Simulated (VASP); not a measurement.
OSZICAR of a VASP run on Li$_{2}$O (antifluorite):

OSZICAR:
```
       N       E                     dE             d eps       ncg     rms          rms(c)
DAV:   1     0.445517066329E+02    0.44552E+02   -0.60926E+03  1288   0.128E+03
DAV:   2    -0.104268454404E+02   -0.54979E+02   -0.52498E+02  1376   0.270E+02
DAV:   3    -0.160879292023E+02   -0.56611E+01   -0.56345E+01  2474   0.616E+01
DAV:   4    -0.161392712647E+02   -0.51342E-01   -0.51327E-01  1592   0.849E+00
DAV:   5    -0.161396250494E+02   -0.35378E-03   -0.35375E-03  1972   0.563E-01    0.898E+00
DAV:   6    -0.143834797176E+02    0.17561E+01   -0.10238E+01  1372   0.266E+01    0.188E+01
DAV:   7    -0.143474226681E+02    0.36057E-01   -0.23689E-01  1508   0.515E+00    0.111E+01
DAV:   8    -0.143390869004E+02    0.83358E-02   -0.67148E-02  1428   0.363E+00    0.389E-01
DAV:   9    -0.143403936469E+02   -0.13067E-02   -0.63223E-03  1902   0.676E-01    0.245E-01
DAV:  10    -0.143413748511E+02   -0.98120E-03   -0.12640E-03  1400   0.323E-01    0.108E-01
DAV:  11    -0.143414132482E+02   -0.38397E-04   -0.58694E-05  1588   0.641E-02    0.221E-02
DAV:  12    -0.143414156543E+02   -0.24061E-05   -0.12396E-05  1430   0.282E-02    0.602E-03
DAV:  13    -0.143414155575E+02    0.96814E-07   -0.62210E-07  1226   0.818E-03
   1 F= -.14341416E+02 E0= -.14341416E+02  d E =-.191057E-18
```

Which electronic solver shows in the log?

It is blocked Davidson (ALGO = Normal, or the opening steps of other solvers). The INCAR had ALGO = Normal.

Can the final energy be trusted as converged?

The calculation finished and met its thresholds. It stopped with EDIFF = 1E-6, NELM = 100 (PBE GGA, plane waves, VASP's PBE PAW potentials (set 64)).

The compound is Li2O in the antifluorite structure. The cell was not relaxed at this level, atoms are displaced from their ideal sites. The run is one of a series of settings (POTCAR Li_sv O_s (PBE.64 set) against the base run), some of them coarse on purpose.
